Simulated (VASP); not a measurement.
```xyz
2
Lattice="0.0000 3.0536 3.0536 3.0536 0.0000 3.0536 3.0536 3.0536 0.0000" Properties=species:S:1:pos:R:3 pbc="T T T"
In     4.5910     4.5800     4.6029
As    -0.0107     0.0004    -0.0225
```

These are PBE GGA, VASP's PBE PAW potentials (set 64) (plane waves; VASP 6.6.1) values and carry that method's errors. Numerical set-up: 300 eV cut-off, 6×6×6 Γ-centred mesh, Gaussian smearing of 0.10 eV, potentials In_d As.

At this cut-off the stress carries a Pulay error, which pulls relaxed volumes low.

Question: What does the run give for the energy per atom (σ→0), pressure?

Answer: 
```yaml
energy per atom (σ→0): -3.838 eV/atom
pressure: 2.01 GPa
```

The absolute energy has meaning only against runs of the same code, potentials and settings.

The structure comes from a computed database's InAs entry; how it stands against other phases isn't given here. The cell was not relaxed at this level, atoms are displaced from their ideal sites.
